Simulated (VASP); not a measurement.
Here is the system:

```
NiSb
1.0
    1.96213    -3.43002     0.00000
    1.96213     3.43002     0.00000
    0.00000     0.00000     5.08870
Ni Sb
2 2
Direct
  0.00000   0.00000   0.50000
  0.00000   0.00000   0.00000
  0.33333   0.66667   0.25000
  0.68975   0.35642   0.75000
```

Level of theory: PBE GGA, VASP's PBE PAW potentials (set 64) (plane waves; VASP). Settings: 400 eV cut-off, 8×8×6 Γ-centred mesh, first-order Methfessel-Paxton smearing of 0.10 eV, potentials Ni Sb.

### Question
Give the force on each atom (eV/Å).

### Answer

```tsv
atom	Fx	Fy	Fz
Ni1	0.311	0.035	-0.037
Ni2	0.311	0.035	0.037
Sb3	0.076	0.055	0.000
Sb4	-0.697	-0.126	0.000
```

### Question
Give the stress tensor in GPa (positive for a compressed cell).

### Answer

```
4.18  1.43  0.00
1.43  2.70  0.00
0.00  0.00  4.41
```
The pressure is its mean diagonal, 3.77 GPa.

The compound is NiSb in the NiAs type structure. The cell was not relaxed at this level, atoms are displaced from their ideal sites. The run is not spin-polarised, so no magnetic state was tried.
